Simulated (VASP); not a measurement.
Set up this calculation in VASP 6.6.1, as the native input.

```
Task                   : single point
Functional             : PBE
Dispersion             : D3(BJ)
Potentials or basis    : VASP PAW PBE potentials, release 64 (C, Si, Cl)
Cutoff                 : 520 eV
k mesh                 : 6 × 6 × 1
Occupations            : gaussian, width 0.1 eV
Spin                   : no spin polarisation
Dipole correction      : yes
Further INCAR settings : ALGO = Normal; EDIFF = 1e-07; NBANDS = 19
```

The structure of SiCCl2 lies in POSCAR:

```
SiCCl2
1.0
    3.0537100000      0.0000000000      0.0000000000
   -1.5268550000      2.6445904358      0.0000000000
    0.0000000000      0.0000000000     32.0000000000
C Si Cl
1 1 2
Direct
    0.3333333333      0.6666666667      0.5097395833
    0.6666666667      0.3333333333      0.4902604167
    0.3333333333      0.6666666667      0.5653645833
    0.6666666667      0.3333333333      0.4236979167
```

The cell was built by a generator and needn't be a form met in nature.

The input as run:

INCAR

```
SYSTEM = SiCCl2
PREC     = Accurate       ! precision mode
ENCUT    = 520            ! plane-wave cutoff, eV
EDIFF    = 1E-7           ! SCF threshold, eV
ISMEAR   = 0              ! smearing method
SIGMA    = 0.1            ! smearing width, eV
LREAL    = .False.        ! projectors in reciprocal space
LASPH    = .True.         ! aspherical terms in the spheres
NELM     = 60             ! most SCF steps
ALGO     = Normal         ! electronic algorithm
ISIF     = 2              ! what is computed and relaxed
LWAVE    = .False.        ! write WAVECAR
LCHARG   = .False.        ! write CHGCAR
LDIPOL   = .True.       
IDIPOL   = 3            
DIPOL    = 0.5 0.5 0.497
GGA      = PE             ! functional
IVDW     = 12             ! dispersion correction
NBANDS   = 19             ! bands
```

KPOINTS

```
Automatic mesh
0
Gamma
  6 6 1
  0 0 0
```

Potentials or basis: VASP PAW PBE potentials, release 64 (C, Si, Cl).

Command:

```bash
$ cat potpaw_PBE.64/C/POTCAR potpaw_PBE.64/Si/POTCAR potpaw_PBE.64/Cl/POTCAR > POTCAR
$ mpirun -np 1 vasp_std > vasp.out
```

Results of the run:

```
Largest force              : 1.742 eV/Å
Band gap on the k mesh     : 1.54 eV, direct
Dispersion energy per atom : -0.211 eV
```

It took 47 s on 1 thread of Intel(R) Xeon(R) Platinum 8488C (Sapphire Rapids), with other jobs on the host, peak memory 0.36 GiB.
